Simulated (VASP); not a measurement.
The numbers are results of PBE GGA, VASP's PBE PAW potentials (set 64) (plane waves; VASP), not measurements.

VASP ran on this input.

### KPOINTS
```
Automatic mesh
0
Gamma
4 4 1
0 0 0
```

**POSCAR**
```
KBr(100) slab
1
    4.7413196427     0.0000000000     0.0000000000
    0.0000000000     4.7413196427     0.0000000000
    0.0000000000     0.0000000000    35.3548922819
K Br
6 6
Direct
  0.0000000000   0.5000000000   0.2640851993
  0.5000000000   0.0000000000   0.3574748466
  0.0000000000   0.5000000000   0.4525837637
  0.5000000000   1.0000000000   0.5474162363
  1.0000000000   0.5000000000   0.6425251534
  0.5000000000   0.0000000000   0.7359148007
  0.0000000000   0.5000000000   0.3575860844
  0.5000000000   0.0000000000   0.2621083308
  0.0000000000   0.5000000000   0.5474038646
  0.5000000000   0.0000000000   0.4525961354
  0.0000000000   0.5000000000   0.7378916692
  0.5000000000   0.0000000000   0.6424139156
```

**INCAR**
```
! general
SYSTEM  = KBr(100) slab
PREC    = Normal
ENCUT   = 400
LREAL   = .FALSE.
LASPH   = .TRUE.

! electronic loop
EDIFF   = 1E-6
NELM    = 100
NELMIN  = 4
ALGO    = Normal
LMAXMIX = 4

! smearing
ISMEAR  = 0
SIGMA   = 0.05

! functional
GGA     = PE

! output
LWAVE   = .FALSE.
LCHARG  = .FALSE.
LORBIT  = 11
LVHAR   = .TRUE.

! other
LDIPOL  = .TRUE.
IDIPOL  = 3
DIPOL   = 0.5 0.5 0.5
```

POTCAR, in this order: K_sv Br (PBE.64 set). Program: vasp_std. Read from the step before: WAVECAR.

What VASP printed:

**OSZICAR**
```
       N       E                     dE             d eps       ncg     rms          rms(c)
DAV:   1    -0.370496288242E+02   -0.37050E+02   -0.13291E-04   748   0.109E-01    0.138E-02
DAV:   2    -0.370496311910E+02   -0.23667E-05   -0.81598E-05   792   0.294E-02    0.879E-03
DAV:   3    -0.370496274476E+02    0.37433E-05   -0.36380E-06   632   0.116E-02    0.619E-03
DAV:   4    -0.370496232935E+02    0.41541E-05   -0.72266E-06   672   0.207E-02    0.280E-03
DAV:   5    -0.370496236172E+02   -0.32366E-06   -0.85191E-06   736   0.921E-03
   1 F= -.37049624E+02 E0= -.37049624E+02  d E =-.621056E-15
```

OUTCAR:
```
------------------------ aborting loop because EDIFF is reached ----------------------------------------
  FORCE on cell =-STRESS in cart. coord.  units (eV):
  Direction    XX          YY          ZZ          XY          YZ          ZX
  --------------------------------------------------------------------------------------
  Total       -0.7164056     -0.7164056     -0.1177217      0.0000000      0.0000000      0.0000000
  in kB       -1.4441808     -1.4441808     -0.2373117      0.0000000      0.0000000      0.0000000
  external PRESSURE =      -1.0418911 kB  Pullay stress =       0.0000000 kB
  volume of cell :      794.78
      direct lattice vectors                 reciprocal lattice vectors
     4.741319643  0.000000000  0.000000000     0.210911745  0.000000000  0.000000000
     0.000000000  4.741319643  0.000000000     0.000000000  0.210911745  0.000000000
     0.000000000  0.000000000 35.354892282     0.000000000  0.000000000  0.028284629
 POSITION                                       TOTAL-FORCE (eV/Angst)
 -----------------------------------------------------------------------------------
      0.00000      2.37066      9.33670         0.000000      0.000000     -0.000989
      2.37066      0.00000     12.63848         0.000000     -0.000000     -0.021871
      0.00000      2.37066     16.00105        -0.000000     -0.000000     -0.000750
      2.37066      0.00000     19.35384         0.000000     -0.000000      0.000750
      0.00000      2.37066     22.71641        -0.000000     -0.000000      0.021871
      2.37066      0.00000     26.01819        -0.000000     -0.000000      0.000989
      0.00000      2.37066     12.64242         0.000000     -0.000000      0.018438
      2.37066      0.00000      9.26681         0.000000      0.000000      0.005509
      0.00000      2.37066     19.35340         0.000000     -0.000000      0.005907
      2.37066      0.00000     16.00149         0.000000      0.000000     -0.005907
      0.00000      2.37066     26.08808         0.000000     -0.000000     -0.005509
      2.37066      0.00000     22.71247        -0.000000     -0.000000     -0.018438
 -----------------------------------------------------------------------------------
    total drift:                                0.000000      0.000000      0.000000
  FREE ENERGIE OF THE ION-ELECTRON SYSTEM (eV)
  ---------------------------------------------------
  free  energy   TOTEN  =       -37.0496236172 eV

  energy  without entropy=      -37.0496236172  energy(sigma->0) =      -37.04962362

 total charge

# of ion       s       p       d       tot
------------------------------------------
    1        1.955   5.574   0.020   7.549
    2        1.956   5.576   0.021   7.554
    3        1.956   5.576   0.022   7.554
    4        1.956   5.576   0.022   7.554
    5        1.956   5.576   0.021   7.554
    6        1.955   5.574   0.020   7.549
    7        1.599   3.297   0.001   4.896
    8        1.599   3.286   0.001   4.886
    9        1.599   3.296   0.001   4.895
   10        1.599   3.296   0.001   4.895
   11        1.599   3.286   0.001   4.886
   12        1.599   3.297   0.001   4.896
--------------------------------------------------
tot         21.327  53.209   0.130  74.667
```
(Selected blocks of OUTCAR.)

The cell is a thin slab with vacuum, built from KBr (rock salt): (100) face.
